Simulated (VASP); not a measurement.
OSZICAR of a VASP run on TlCl (CsCl type):

**OSZICAR**
```
       N       E                     dE             d eps       ncg     rms          rms(c)
DAV:   1     0.976965830472E+02    0.97697E+02   -0.10298E+04   600   0.127E+03
DAV:   2    -0.301450076264E+01   -0.10071E+03   -0.96874E+02   698   0.255E+02
DAV:   3    -0.674362380165E+01   -0.37291E+01   -0.37235E+01   626   0.455E+01
DAV:   4    -0.677161570968E+01   -0.27992E-01   -0.27990E-01   650   0.463E+00
DAV:   5    -0.677198359425E+01   -0.36788E-03   -0.36788E-03   668   0.515E-01    0.357E+00
DAV:   6    -0.649158943220E+01    0.28039E+00   -0.58107E-01   650   0.483E+00    0.219E+00
DAV:   7    -0.647169734740E+01    0.19892E-01   -0.10590E-01   602   0.186E+00    0.124E+00
DAV:   8    -0.646963476177E+01    0.20626E-02   -0.14987E-02   626   0.100E+00    0.193E-01
DAV:   9    -0.646939568556E+01    0.23908E-03   -0.12964E-03   662   0.233E-01    0.765E-02
DAV:  10    -0.646948141539E+01   -0.85730E-04   -0.21644E-04   590   0.936E-02    0.237E-02
DAV:  11    -0.646947816616E+01    0.32492E-05   -0.10322E-05   680   0.256E-02    0.108E-02
DAV:  12    -0.646947807263E+01    0.93531E-07   -0.19286E-06   596   0.112E-02    0.266E-03
DAV:  13    -0.646947809359E+01   -0.20966E-07   -0.17712E-07   404   0.258E-03
   1 F= -.64694781E+01 E0= -.64694781E+01  d E =-.654586E-12
```

Q: Which electronic solver shows in the log?

A: It is blocked Davidson (ALGO = Normal, or the opening steps of other solvers). The INCAR had ALGO = Normal.

Q: Can the final energy be trusted as converged?

A: The calculation finished and met its thresholds. It stopped with EDIFF = 1E-7, NELM = 100 (PBEsol GGA, plane waves, VASP's PBE PAW potentials (set 64)).

The compound is TlCl in the CsCl type structure. It was relaxed first, which changed the volume by -6 %.
